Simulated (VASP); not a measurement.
Method: revTPSS meta-GGA, VASP's PBE PAW potentials (set 64) (plane waves; VASP).

The input files of a VASP run:

File POSCAR:
```
YN
1
    0.0000000000     2.4958131956     2.4958131956
    2.4958131956     0.0000000000     2.4958131956
    2.4958131956     2.4958131956     0.0000000000
Y N
1 1
Direct
  0.0000000000   0.0000000000   0.0000000000
  0.5000000000   0.5000000000   0.5000000000
```

**INCAR**
```
SYSTEM = YN
PREC = Accurate; ENCUT = 520; LREAL = .FALSE.
LASPH = .TRUE.
EDIFF = 1E-7; NELM = 100; ALGO = Normal
LMAXMIX = 4; LMIXTAU = .TRUE.
ISMEAR = 0; SIGMA = 0.05
METAGGA = RTPSS
ISIF = 2
LWAVE = .FALSE.; LCHARG = .FALSE.
```

### KPOINTS
```
kpoints
0
gamma
 9 9 9
0 0 0
```

POTCAR, in this order: Y_sv N (PBE.64 set). Program: vasp_std.

Output of the run:

**OUTCAR**
```
 ion  position               nearest neighbor table
   1  0.000  0.000  0.000-   2 2.50   2 2.50   2 2.50   2 2.50   2 2.50   2 2.50
   2  0.500  0.500  0.500-   1 2.50   1 2.50   1 2.50   1 2.50   1 2.50   1 2.50
  LATTYP: Found a face centered cubic cell.
 ALAT       =     4.9916263912
 Subroutine PRICEL returns:
 Original cell was already a primitive cell.
 Subroutine GETGRP returns: Found 48 space group operations
The static configuration has the point symmetry O_h .
The dynamic configuration has the point symmetry O_h .
 Subroutine INISYM returns: Found 48 space group operations
 Subroutine IBZKPT returns following result:
 Found     35 irreducible k-points:

 Following reciprocal coordinates:
            Coordinates               Weight
  0.000000  0.000000  0.000000      1.000000
  0.111111  0.000000  0.000000      8.000000
  0.222222  0.000000  0.000000      8.000000
  0.333333  0.000000  0.000000      8.000000
  0.444444  0.000000  0.000000      8.000000
  0.111111  0.111111  0.000000      6.000000
  0.222222  0.111111  0.000000     24.000000
  0.333333  0.111111  0.000000     24.000000
  0.444444  0.111111  0.000000     24.000000
...
```

**OSZICAR**
```
       N       E                     dE             d eps       ncg     rms          rms(c)
DAV:   1     0.968710789239E+02    0.96871E+02   -0.10767E+04   840   0.185E+03
DAV:   2     0.680563922494E+01   -0.90065E+02   -0.83395E+02  1108   0.321E+02
DAV:   3     0.181760587339E+01   -0.49880E+01   -0.48915E+01  1136   0.722E+01
DAV:   4     0.166786148398E+01   -0.14974E+00   -0.14936E+00  1092   0.120E+01
DAV:   5     0.166222011286E+01   -0.56414E-02   -0.56401E-02  1172   0.191E+00    0.740E+01
DAV:   6    -0.906633723765E+01   -0.10729E+02   -0.10744E+02   868   0.113E+02    0.179E+01
DAV:   7    -0.892970507945E+01    0.13663E+00   -0.29459E+00  1008   0.204E+01    0.806E+00
DAV:   8    -0.929389321699E+01   -0.36419E+00   -0.14229E+00  1288   0.127E+01    0.250E+00
DAV:   9    -0.951386892622E+01   -0.21998E+00   -0.12339E+00  1208   0.864E+00    0.308E+00
DAV:  10    -0.929555497296E+01    0.21831E+00   -0.57679E-01  1220   0.707E+00    0.163E+00
DAV:  11    -0.950091689708E+01   -0.20536E+00   -0.50446E-01  1292   0.651E+00    0.111E+00
DAV:  12    -0.950797403281E+01   -0.70571E-02   -0.40397E-02  1196   0.198E+00    0.598E-01
DAV:  13    -0.958263174246E+01   -0.74658E-01   -0.87258E-02  1440   0.267E+00    0.136E-01
DAV:  14    -0.958380512887E+01   -0.11734E-02   -0.17779E-03  1000   0.467E-01    0.764E-02
DAV:  15    -0.958378393084E+01    0.21198E-04   -0.12671E-04  1284   0.826E-02    0.580E-02
DAV:  16    -0.958404248410E+01   -0.25855E-03   -0.43958E-04  1092   0.198E-01    0.135E-02
DAV:  17    -0.958416596502E+01   -0.12348E-03   -0.79705E-05   856   0.103E-01    0.827E-03
DAV:  18    -0.958417158370E+01   -0.56187E-05   -0.47443E-06  1228   0.194E-02    0.615E-03
DAV:  19    -0.958417094748E+01    0.63622E-06   -0.11852E-07   816   0.435E-03    0.496E-03
DAV:  20    -0.958416873985E+01    0.22076E-05   -0.13062E-06  1276   0.748E-03    0.137E-03
DAV:  21    -0.958416924605E+01   -0.50619E-06   -0.81821E-08   544   0.340E-03    0.101E-03
DAV:  22    -0.958416917343E+01    0.72618E-07   -0.26759E-08   440   0.189E-03
   1 F= -.95841692E+01 E0= -.95841692E+01  d E =-.387923E-07
```

File OUTCAR:
```
------------------------ aborting loop because EDIFF is reached ----------------------------------------
  FORCE on cell =-STRESS in cart. coord.  units (eV):
  Direction    XX          YY          ZZ          XY          YZ          ZX
  --------------------------------------------------------------------------------------
  Total       -1.6485021     -1.6485021     -1.6485021     -0.0000000      0.0000000     -0.0000000
  in kB      -84.9442272    -84.9442272    -84.9442272     -0.0000000      0.0000000     -0.0000000
  external PRESSURE =     -84.9442272 kB  Pullay stress =       0.0000000 kB
  volume of cell :       31.09
      direct lattice vectors                 reciprocal lattice vectors
     0.000000000  2.495813196  2.495813196    -0.200335506  0.200335506  0.200335506
     2.495813196  0.000000000  2.495813196     0.200335506 -0.200335506  0.200335506
     2.495813196  2.495813196  0.000000000     0.200335506  0.200335506 -0.200335506
 POSITION                                       TOTAL-FORCE (eV/Angst)
 -----------------------------------------------------------------------------------
      0.00000      0.00000      0.00000        -0.000000      0.000000     -0.000000
      2.49581      2.49581      2.49581         0.000000     -0.000000      0.000000
 -----------------------------------------------------------------------------------
    total drift:                                0.000000      0.000000      0.000000
  FREE ENERGIE OF THE ION-ELECTRON SYSTEM (eV)
  ---------------------------------------------------
  free  energy   TOTEN  =        -9.5841691734 eV

  energy  without entropy=       -9.5841691346  energy(sigma->0) =       -9.58416915
```
(Selected blocks of OUTCAR.)

The compound is YN in the rock salt structure. This cell is one point of a volume scan, at 1.06 of the reference volume.
